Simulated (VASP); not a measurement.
A bulk cell of GaN (zinc blende), strained like a (001) film but without surfaces, under uniaxial in-plane strain along a face diagonal of the cubic cell, the other in-plane axis held fixed, normal axis and ions relaxed with LDA. Gaps from LDA in VASP (PAW), over mesh and path in the film cell's folded zone.

```tsv
strain (%)	gap (eV)
-1	1.915
+1	1.873
```

Q: Take the line through the two rows and predict the gap at +2 %.

A: The slope is -0.021 eV per cent, which gives 1.894 + (-0.021)(+2) = 1.85 eV. The run gave 1.81 eV, -0.04 eV from the line. The line spans zero strain, where the gap has a kink: strain of either sign splits the top of the valence band, so one slope doesn't serve both sides.

The compound is GaN in the zinc blende structure, a metastable form; wurtzite is the usual one.
